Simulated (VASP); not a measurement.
OSZICAR of a VASP run on PbO (relaxed from the zinc blende structure, space group F-43m):

File OSZICAR:
```
       N       E                     dE             d eps       ncg     rms          rms(c)
DAV:   1     0.196231877728E+03    0.19623E+03   -0.11861E+04  2030   0.199E+03
DAV:   2     0.435787929709E+01   -0.19187E+03   -0.18523E+03  2196   0.449E+02
DAV:   3    -0.118821436203E+02   -0.16240E+02   -0.16083E+02  2424   0.134E+02
DAV:   4    -0.122472529869E+02   -0.36511E+00   -0.36506E+00  2230   0.218E+01
DAV:   5    -0.122589034601E+02   -0.11650E-01   -0.11649E-01  2644   0.391E+00    0.837E+00
DAV:   6    -0.103437293801E+02    0.19152E+01   -0.12295E+01  2986   0.402E+01    0.365E+00
DAV:   7    -0.102282747785E+02    0.11545E+00   -0.12497E+00  2482   0.108E+01    0.135E+00
DAV:   8    -0.102144345065E+02    0.13840E-01   -0.19265E-01  2100   0.468E+00    0.705E-01
DAV:   9    -0.102086913087E+02    0.57432E-02   -0.14916E-02  2370   0.150E+00    0.171E-01
DAV:  10    -0.102085651997E+02    0.12611E-03   -0.11657E-03  2418   0.390E-01    0.248E-02
DAV:  11    -0.102085895477E+02   -0.24348E-04   -0.29104E-05  2142   0.635E-02    0.140E-02
DAV:  12    -0.102085888095E+02    0.73820E-06   -0.72182E-06  2254   0.524E-02
   1 F= -.39493729E+01 E0= -.39495189E+01  d E =-.394937E+01
```

Problem. Which electronic solver shows in the log?

Solution. It is blocked Davidson (ALGO = Normal, or the opening steps of other solvers). The INCAR had ALGO = Normal.

Problem. Can the final energy be trusted as converged?

Solution. The run converged. It stopped with EDIFF = 1E-6, NELM = 100, NSW = 40 and EDIFFG = -0.02 after 1 ionic step (PBEsol GGA, plane waves, VASP's PBE PAW potentials (set 64)).

The structure was generated: PbO was put into the zinc blende type (F-43m), which need not be its known phase. It was relaxed first under an external pressure of 30 GPa, and this run keeps that pressure (PSTRESS = 300). F and E0 in the last line therefore include the pV term: F is an enthalpy of -3.949 eV, while the electronic free energy is -10.209 eV.
